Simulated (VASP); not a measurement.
Here is the system:

```xyz
3
Lattice="0.0000 2.6377 2.6377 2.6377 0.0000 2.6377 2.6377 2.6377 0.0000" Properties=species:S:1:pos:R:3 pbc="T T T"
Co     0.0000     0.0000     0.0000
Si     1.3188     1.3188     1.3188
Si     3.9565     3.9565     3.9565
```

Calculation: LDA (Ceperley-Alder, Perdew-Zunger), VASP's LDA PAW potentials (set 64) (plane waves; VASP). Settings: 480 eV cut-off, 14×14×14 Γ-centred mesh, first-order Methfessel-Paxton smearing of 0.10 eV, potentials Co Si.

Each row applies one change to this cell, which was relaxed at other settings and keeps the small stress of the first row; at a fixed cut-off the stress holds a Pulay part, so it need not integrate to ΔE exactly. Stress is in GPa, positive when the cell is compressed.

```tsv
change	ΔE (meV/atom)	σxx	σyy	σzz	largest shear component, with its sign (GPa)	largest force (eV/Å)
none	0.0	0.03	0.03	0.03	0.00	0.000
atom 3 (Si) moved by 0.020 Å along z	0.6	0.05	0.05	0.06	0.84	0.189
atom 3 (Si) moved by -0.020 Å along z	0.6	0.06	0.06	0.06	-0.84	0.189
atom 3 (Si) moved by 0.040 Å along z	2.5	0.13	0.13	0.17	1.67	0.382
atom 3 (Si) moved by -0.040 Å along z	2.5	0.13	0.13	0.16	-1.67	0.382
atom 3 (Si) moved by 0.070 Å along z	7.7	0.33	0.33	0.44	2.89	0.677
atom 3 (Si) moved by -0.070 Å along z	7.7	0.33	0.33	0.44	-2.89	0.677
atom 3 (Si) moved by 0.100 Å along z	15.9	0.62	0.62	0.88	4.11	0.963
atom 3 (Si) moved by -0.100 Å along z	15.9	0.61	0.61	0.88	-4.11	0.963
atom 3 (Si) moved by 0.140 Å along z	31.3	1.16	1.16	1.84	5.74	1.345
atom 3 (Si) moved by -0.140 Å along z	31.3	1.16	1.16	1.84	-5.74	1.345
atom 3 (Si) moved by 0.180 Å along z	51.9	1.90	1.90	3.14	7.46	1.741
atom 3 (Si) moved by -0.180 Å along z	51.9	1.90	1.90	3.14	-7.46	1.741
```

Failed runs are left out, and for metals the shear rows, which the mesh's noise covers.

The compound is CoSi2 in the fluorite structure. The run is not spin-polarised, so no magnetic state was tried. The electron count is odd and the run is not spin-polarised, which forces a metal.
